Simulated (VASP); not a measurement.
# Mg2C: band edges, masses and strain, part 4 of 7

Wanted: where the band edges of Mg2C lie, how heavy the carriers are and how strain moves the gap. The cell is generated by rule, not measured, and may not be a known phase.

VASP 6.6.1, plane waves and PAW; the level of theory is named at each step.

So far, least gap on mesh and path (eV): step 3 (bands on a dense mesh) 0.732; step 6 (k-mesh 10×10×10, points per path segment 16) 0.732.

### Step 7. Strained cell, atoms relaxed, strain hydrostatic -0.5 %

Level of this step: PBE; plane waves and PAW (C, Mg); invented cell (VASP).

Strain can move atoms inside the cell where symmetry leaves them free, so a relaxation comes before the gap is read.

Contents of INCAR:

```
SYSTEM = Mg2C
PREC = Accurate
ENCUT = 520
EDIFF = 1E-06
NELM = 100
ISMEAR = 0
SIGMA = 0.02
LREAL = .FALSE.
ALGO = Normal
GGA = PE
NBANDS = 10
LORBIT = 11
LWAVE = .FALSE.
LCHARG = .FALSE.
KPAR = 4
IBRION = 2
NSW = 30
ISIF = 2
EDIFFG = -0.003
```

Contents of POSCAR:

```
Mg2C
1.0
    0.0000000000      2.5807514000      2.5807514000
    2.5807514000      0.0000000000      2.5807514000
    2.5807514000      2.5807514000      0.0000000000
C Mg
1 2
Direct
    0.0000000000      0.0000000000      0.0000000000
    0.2500000000      0.2500000000      0.2500000000
    0.7500000000      0.7500000000      0.7500000000
```

Contents of KPOINTS:

```
Automatic mesh
0
Gamma
10 10 10
0 0 0
```

Potentials, in the order of the species: C and Mg (PBE family, release 64).

The run is started by

```console
$ mpirun -np 4 vasp_std
```

The log of the run:

```text
[... set-up lines as in an earlier step ...]
 entering main loop
       N       E                     dE             d eps       ncg     rms          rms(c)
DAV:   1     0.103218412602E+02    0.10322E+02   -0.34575E+03   940   0.675E+02
DAV:   2    -0.123839349475E+02   -0.22706E+02   -0.21107E+02  1238   0.913E+01
DAV:   3    -0.137694977839E+02   -0.13856E+01   -0.13827E+01  1092   0.223E+01
DAV:   4    -0.137781800514E+02   -0.86823E-02   -0.86811E-02  1034   0.221E+00
DAV:   5    -0.137782243719E+02   -0.44321E-04   -0.44320E-04  1064   0.158E-01    0.753E+00
DAV:   6    -0.111655215124E+02    0.26127E+01   -0.14360E+01  1032   0.159E+01    0.217E+00
DAV:   7    -0.111442181432E+02    0.21303E-01   -0.16347E-01   988   0.287E+00    0.147E+00
DAV:   8    -0.111237127509E+02    0.20505E-01   -0.25845E-02   966   0.153E+00    0.455E-01
DAV:   9    -0.111229347124E+02    0.77804E-03   -0.80561E-04  1054   0.176E-01    0.300E-01
DAV:  10    -0.111227277366E+02    0.20698E-03   -0.12964E-03   998   0.197E-01    0.625E-02
DAV:  11    -0.111227125568E+02    0.15180E-04   -0.48470E-05   982   0.409E-02    0.148E-02
DAV:  12    -0.111227125634E+02   -0.66603E-08   -0.28277E-06   942   0.117E-02
   1 F= -.11122713E+02 E0= -.11122713E+02  d E =-.111227E+02
 curvature:   0.00 expect dE= 0.000E+00 dE for cont linesearch  0.000E+00
 trial: gam= 0.00000 g(F)=  0.681E-47 g(S)=  0.000E+00 ort = 0.000E+00 (trialstep = 0.100E+01)
 search vector abs. value=  0.100E-09
 reached required accuracy - stopping structural energy minimisation
```

Elapsed: 6 s, on 4 MPI ranks of AMD EPYC 7R43, shared host; peak memory 0.48 GiB.

From OUTCAR (step 7):

```text
   ENCUT  =  520.0 eV  38.22 Ry    6.18 a.u.   6.79  6.79  6.79*2*pi/ulx,y,z

   NELECT =       8.0000    total number of electrons

 E-fermi :   4.7461

 k-point     1 :       0.0000    0.0000    0.0000
  band No.  band energies     occupation
      1      -6.6443      2.00000
      2       4.6454      2.00000
      3       4.6454      2.00000
      4       4.6454      2.00000
      5       7.1362      0.00000
      6      12.2518      0.00000
      7      12.2518      0.00000
      8      12.2518      0.00000
      9      14.9768      0.00000
    ...

  Total        4.6008104      4.6008104      4.6008104      0.0000000     -0.0000000      0.0000000
  in kB      214.4254878    214.4254878    214.4254878      0.0000000     -0.0000000      0.0000000
  external PRESSURE =     214.4254878 kB  Pullay stress =       0.0000000 kB

 POSITION                                       TOTAL-FORCE (eV/Angst)
 -----------------------------------------------------------------------------------
      0.00000      0.00000      0.00000         0.000000     -0.000000      0.000000
      1.29038      1.29038      1.29038         0.000000      0.000000      0.000000
      3.87113      3.87113      3.87113        -0.000000     -0.000000     -0.000000
 -----------------------------------------------------------------------------------
    total drift:                               -0.000000     -0.000000      0.000000

  FREE ENERGIE OF THE ION-ELECTRON SYSTEM (eV)
  ---------------------------------------------------
  free  energy   TOTEN  =       -11.1227125634 eV

  energy  without entropy=      -11.1227125634  energy(sigma->0) =      -11.12271256

[... 5 parts as in an earlier step ...]

[... 12 further parts left out ...]
```

CONTCAR:

```
Mg2C
   1.00000000000000
     0.0000000000000000    2.5807514000000000    2.5807514000000000
     2.5807514000000000    0.0000000000000000    2.5807514000000000
     2.5807514000000000    2.5807514000000000    0.0000000000000000
  C               Mg
     1     2
Direct
     0.0000000000000000    0.0000000000000000    0.0000000000000000
     0.2500000000000000    0.2500000000000000    0.2500000000000000
     0.7500000000000000    0.7500000000000000    0.7500000000000000
```

The forces vanish from the start, and no atom moves.

Numbers from this step:

* SCF cycles: 12
* bands: 10
* free energy (TOTEN): -11.12 eV
* Fermi energy: 4.746 eV
* pressure: 21.44 GPa
* valence top at k: -0.1, 0.1, 0
* gap on the k-mesh: 0.7332 eV
* least direct gap on the k-mesh: 2.315 eV

### Step 8. Bands of the strained cell, strain hydrostatic -0.5 %

The gap is read at the strained, relaxed geometry.

Edit INCAR of step 7 so:

```diff
@@ -10,3 +10,3 @@
 GGA = PE
-NBANDS = 10
+NBANDS = 17
 LORBIT = 11
@@ -15,5 +15,2 @@
 KPAR = 4
-IBRION = 2
-NSW = 30
 ISIF = 2
-EDIFFG = -0.003
```

POSCAR is that of step 7.

KPOINTS is that of step 7.

Contents of KPOINTS_OPT:

```
Line mode
16
Line-mode
Reciprocal
  0.00000000   0.00000000   0.00000000 GAMMA
  0.50000000   0.00000000   0.50000000 X

  0.50000000   0.00000000   0.50000000 X
  0.50000000   0.25000000   0.75000000 W

  0.50000000   0.25000000   0.75000000 W
  0.37500000   0.37500000   0.75000000 K

  0.37500000   0.37500000   0.75000000 K
  0.00000000   0.00000000   0.00000000 GAMMA

  0.00000000   0.00000000   0.00000000 GAMMA
  0.50000000   0.50000000   0.50000000 L

  0.50000000   0.50000000   0.50000000 L
  0.62500000   0.25000000   0.62500000 U

  0.62500000   0.25000000   0.62500000 U
  0.50000000   0.25000000   0.75000000 W

  0.50000000   0.25000000   0.75000000 W
  0.50000000   0.50000000   0.50000000 L

  0.50000000   0.50000000   0.50000000 L
  0.37500000   0.37500000   0.75000000 K

  0.62500000   0.25000000   0.62500000 U
  0.50000000   0.00000000   0.50000000 X
```

The run is started by

```console
$ mpirun -np 4 vasp_std
```

The log of the run:

```text
[... set-up lines as in an earlier step ...]
 entering main loop
       N       E                     dE             d eps       ncg     rms          rms(c)
DAV:   1     0.812484746871E+01    0.81248E+01   -0.31859E+03  1598   0.398E+02
DAV:   2    -0.128901264615E+02   -0.21015E+02   -0.19960E+02  2122   0.756E+01
DAV:   3    -0.137749894839E+02   -0.88486E+00   -0.88189E+00  1964   0.123E+01
DAV:   4    -0.137782083804E+02   -0.32189E-02   -0.32186E-02  2097   0.916E-01
DAV:   5    -0.137782245752E+02   -0.16195E-04   -0.16194E-04  1988   0.635E-02    0.753E+00
DAV:   6    -0.111469869806E+02    0.26312E+01   -0.11052E+01  1962   0.938E+00    0.199E+00
DAV:   7    -0.111461273730E+02    0.85961E-03   -0.34784E-01  1884   0.253E+00    0.157E+00
DAV:   8    -0.111325654857E+02    0.13562E-01   -0.68641E-02  1702   0.132E+00    0.104E+00
DAV:   9    -0.111234590471E+02    0.91064E-02   -0.13617E-02  1812   0.465E-01    0.399E-01
DAV:  10    -0.111227181462E+02    0.74090E-03   -0.21224E-03  1978   0.187E-01    0.382E-02
DAV:  11    -0.111227144161E+02    0.37301E-05   -0.32840E-05  1982   0.261E-02    0.993E-03
DAV:  12    -0.111227129147E+02    0.15014E-05   -0.34863E-06  2067   0.742E-03    0.278E-03
DAV:  13    -0.111227126515E+02    0.26318E-06   -0.82649E-08   933   0.131E-03
   1 F= -.11122713E+02 E0= -.11122713E+02  d E =-.769930E-21
 Start KPOINTS_OPT (optional k-point list driver)
k-point batch [1-47\160]
       N       E                     dE             ncg
DAV:   1     0.108779185275E+04   -0.11517E+05     1598
DAV:   2     0.247903919422E+03   -0.83989E+03     2150
DAV:   3     0.217157395488E+03   -0.30747E+02     2009
DAV:   4     0.217038313447E+03   -0.11908E+00     2074
DAV:   5     0.217037544121E+03   -0.76933E-03     2090
DAV:   6     0.217037536373E+03   -0.77484E-05     2023
DAV:   7     0.217037536291E+03   -0.81519E-07     1795
[...]
k-point batch [142-160\160]
       N       E                     dE             ncg
DAV:   1     0.845100138011E+04   -0.56208E+04      646
DAV:   2     0.809770942191E+04   -0.35329E+03      852
DAV:   3     0.808540678179E+04   -0.12303E+02      864
DAV:   4     0.808535732774E+04   -0.49454E-01      819
DAV:   5     0.808535700938E+04   -0.31837E-03      840
DAV:   6     0.808535700598E+04   -0.33943E-05      794
DAV:   7     0.808535700595E+04   -0.37700E-07      682
```

Wall time 22 s (4 MPI ranks); peak memory 0.6 GiB; 85 s of CPU time.

OUTCAR, selected parts (step 8):

```text
   NELECT =       8.0000    total number of electrons

 E-fermi :   4.7763

 k-point     1 :       0.0000    0.0000    0.0000
  band No.  band energies     occupation
      1      -6.6444      2.00000
      2       4.6452      2.00000
      3       4.6452      2.00000
      4       4.6452      2.00000
      5       7.1362      0.00000
      6      12.2519      0.00000
      7      12.2519      0.00000
      8      12.2519      0.00000
      9      14.9767      0.00000
    ...

  Total        4.6018154      4.6018154      4.6018154      0.0000000      0.0000000     -0.0000000
  in kB      214.4723258    214.4723258    214.4723258      0.0000000      0.0000000     -0.0000000
  external PRESSURE =     214.4723258 kB  Pullay stress =       0.0000000 kB

 POSITION                                       TOTAL-FORCE (eV/Angst)
 -----------------------------------------------------------------------------------
      0.00000      0.00000      0.00000         0.000000      0.000000      0.000000
      1.29038      1.29038      1.29038        -0.000000     -0.000000     -0.000000
      3.87113      3.87113      3.87113         0.000000      0.000000      0.000000
 -----------------------------------------------------------------------------------
    total drift:                               -0.000000     -0.000000      0.000000

  FREE ENERGIE OF THE ION-ELECTRON SYSTEM (eV)
  ---------------------------------------------------
  free  energy   TOTEN  =       -11.1227126515 eV

  energy  without entropy=      -11.1227126515  energy(sigma->0) =      -11.12271265

[... 9 parts as in an earlier step ...]

[... 8 further parts left out ...]
```

Numbers from this step:

```
SCF cycles                        : 13
bands                             : 17
Fermi energy                      : 4.776 eV
pressure                          : 21.45 GPa
least gap on mesh and path        : 0.7301 eV
least direct gap on mesh and path : 2.316 eV
valence top at k                  : 0.075, 0.075, 0.15
```

Electronic bands along the path, in eV, zero at the valence-band top; v1 is the highest filled band, c1 the lowest empty one:

```
          point      v4     v3     v2     v1    c1    c2     c3     c4
              Γ  -11.30  -0.01  -0.01  -0.01  2.48  7.60   7.60   7.60
0.53 of the way  -10.21  -2.68  -0.99  -0.99  2.98  5.99   7.75   9.27
              X   -8.87  -4.28  -1.59  -1.59  0.73  5.01  10.54  10.59
0.53 of the way   -8.84  -3.96  -2.28  -2.23  2.11  6.12   8.75   9.85
              W   -8.81  -3.21  -3.21  -2.64  3.40  7.17   8.10   8.10
0.53 of the way   -8.86  -3.60  -3.27  -1.81  2.85  6.88   8.11   9.18
              K   -8.89  -3.72  -3.37  -1.24  2.33  6.67   9.03   9.60
0.47 of the way  -10.11  -3.29  -1.58  -0.20  5.03  5.84   7.20   7.65
              Γ  -11.30  -0.01  -0.01  -0.01  2.48  7.60   7.60   7.60
0.47 of the way  -10.66  -2.65  -0.20  -0.20  4.09  7.26   7.31   7.31
              L   -9.45  -5.12  -0.41  -0.41  4.61  6.20   6.20   6.49
0.47 of the way   -9.26  -4.74  -1.67  -0.71  3.99  5.98   7.12   8.28
              U   -8.89  -3.72  -3.37  -1.24  2.33  6.67   9.03   9.60
0.53 of the way   -8.85  -3.57  -3.24  -1.95  2.96  6.95   7.99   9.07
              W   -8.81  -3.21  -3.21  -2.64  3.40  7.17   8.10   8.10
0.47 of the way   -9.13  -4.47  -2.14  -1.16  3.85  5.96   8.10   8.36
              L   -9.45  -5.12  -0.41  -0.41  4.61  6.20   6.20   6.49
0.47 of the way   -9.26  -4.74  -1.67  -0.71  3.99  5.98   7.12   8.28
              K   -8.89  -3.72  -3.37  -1.24  2.33  6.67   9.03   9.60
      jump to U   -8.89  -3.72  -3.37  -1.24  2.33  6.67   9.03   9.60
0.47 of the way   -8.86  -4.12  -2.38  -1.48  1.42  5.61  10.03  10.15
              X   -8.87  -4.28  -1.59  -1.59  0.73  5.01  10.54  10.59
```

Of the projections kept (C, Mg), the largest for each band there; the rest of the weight can lie on other orbitals:

```
point      v4       v3      v2      v1       c1       c2       c3       c4
    Γ  C 0.68   C 0.85  C 0.85  C 0.85   C 0.74  Mg 1.00  Mg 1.00  Mg 1.00
    X  C 0.87  Mg 0.54  C 0.69  C 0.69  Mg 0.76  Mg 1.00   C 0.76   C 0.55
    W  C 0.88   C 0.53  C 0.53  C 0.56   C 0.73  Mg 0.74  Mg 0.61  Mg 0.61
    K  C 0.87  Mg 0.51  C 0.52  C 0.72  Mg 0.61  Mg 0.65  Mg 0.56   C 0.66
    Γ  C 0.68   C 0.85  C 0.85  C 0.85   C 0.74  Mg 1.00  Mg 1.00  Mg 1.00
    L  C 0.82  Mg 0.57  C 0.80  C 0.80  Mg 0.64  Mg 1.00  Mg 1.00   C 0.81
```

The electronic bands as a text plot (rows in eV, shown from -8.0 to 6.5 only):

```
    6.2 |    +             ++           +++ +       +  +++ +  +
    5.6 |     ++   +         +                       ++  ++    +
    5.0 |       +++          +             +           + +      +
    4.4 |                   + ++      +++++           + + +
    3.8 |  ++              +         +      +       ++     +
    3.2 | +  +       +++  +     +   +        +   +++        +
    2.6 |+    +     +   ++       +++          +++            +
    2.0 |                                                     +
    1.4 |      +   +                                           +
    0.8 |       +++                                             +
    0.2 |*                    *******
   -0.5 | ***              *** *** * ********         *****
   -1.1 | ** **          **   * *   *      * ***     ***  ****
   -1.7 |   *  ****    **    *              *   *   **     *  ***
   -2.3 |          **       * **     *       *   * *           *
   -2.9 |    **      **    *          *          ****       * *
   -3.5 |      *     ******  *                ******         *
   -4.1 |       *****     ***          *     **     *       * ***
   -4.7 |                               *   *        **   **
   -5.3 |                                ***           ***
   -5.9 |
   -6.5 |
   -7.1 |
   -7.7 |
         Γ       X    W  K        Γ      L     U  W     L   K|U X
```

On this path the gap is indirect, 0.73 eV, with the valence top between K and Γ and the conduction bottom at X. The least direct gap is 2.32 eV.

### Step 9. Strained cell, atoms relaxed, strain hydrostatic 0.5 %

Edit INCAR of step 8 so:

```diff
@@ -10,3 +10,3 @@
 GGA = PE
-NBANDS = 17
+NBANDS = 10
 LORBIT = 11
@@ -15,2 +15,5 @@
 KPAR = 4
+IBRION = 2
+NSW = 30
 ISIF = 2
+EDIFFG = -0.003
```

Contents of POSCAR:

```
Mg2C
1.0
    0.0000000000      2.6066886000      2.6066886000
    2.6066886000      0.0000000000      2.6066886000
    2.6066886000      2.6066886000      0.0000000000
C Mg
1 2
Direct
    0.0000000000      0.0000000000      0.0000000000
    0.2500000000      0.2500000000      0.2500000000
    0.7500000000      0.7500000000      0.7500000000
```

KPOINTS is that of step 8.

The run is started by

```console
$ mpirun -np 4 vasp_std
```

The log of the run:

```text
[... set-up lines as in an earlier step ...]
 entering main loop
       N       E                     dE             d eps       ncg     rms          rms(c)
DAV:   1     0.873409674068E+01    0.87341E+01   -0.32720E+03   940   0.663E+02
DAV:   2    -0.125711140226E+02   -0.21305E+02   -0.20012E+02  1282   0.892E+01
DAV:   3    -0.138234670496E+02   -0.12524E+01   -0.12497E+01  1114   0.214E+01
DAV:   4    -0.138312899162E+02   -0.78229E-02   -0.78223E-02  1036   0.208E+00
[...]
DAV:  10    -0.112467594806E+02    0.29994E-03   -0.18490E-03   994   0.232E-01    0.644E-02
DAV:  11    -0.112467403962E+02    0.19084E-04   -0.65519E-05   970   0.471E-02    0.158E-02
DAV:  12    -0.112467403163E+02    0.79869E-07   -0.28793E-06   968   0.122E-02
   1 F= -.11246740E+02 E0= -.11246740E+02  d E =-.112467E+02
[...]
reached required accuracy - stopping structural energy minimisation
```

Run time: 5.8 s. Hardware: 4 MPI ranks; peak memory 0.51 GiB.

OUTCAR, selected parts (step 9):

```text
  Total        3.6586787      3.6586787      3.6586787      0.0000000     -0.0000000      0.0000000
  in kB      165.4769106    165.4769106    165.4769106      0.0000000     -0.0000000      0.0000000
  external PRESSURE =     165.4769106 kB  Pullay stress =       0.0000000 kB

 POSITION                                       TOTAL-FORCE (eV/Angst)
 -----------------------------------------------------------------------------------
      0.00000      0.00000      0.00000         0.000000      0.000000      0.000000
      1.30334      1.30334      1.30334         0.000000      0.000000     -0.000000
      3.91003      3.91003      3.91003        -0.000000     -0.000000      0.000000
 -----------------------------------------------------------------------------------
    total drift:                               -0.000000     -0.000000      0.000000

  FREE ENERGIE OF THE ION-ELECTRON SYSTEM (eV)
  ---------------------------------------------------
  free  energy   TOTEN  =       -11.2467403163 eV

  energy  without entropy=      -11.2467403163  energy(sigma->0) =      -11.24674032

[... 2 parts as in an earlier step ...]

[... 2 further parts left out ...]
[key lines of the parts left out:]
E-fermi :   4.6058
```

The forces vanish from the start, and no atom moves.

(Part 4 of 7 ends here.)

[Lines on the potential files, build, host, timing and source positions are cut from VASP's logs without a mark.]

[Logs are printed without paths, hosts, clocks, repeated set-up lines and the standing remarks that a program may print on its own settings, such as how far it seeks lower states.]

[Hosts, paths, dates, database ids (printed as entryN), source tags and the programs' standing remarks are cut or masked in the printed files.]

[In band tables of VASP the shares of atoms and orbitals are scaled to a sum of 1 inside the atoms' spheres.]
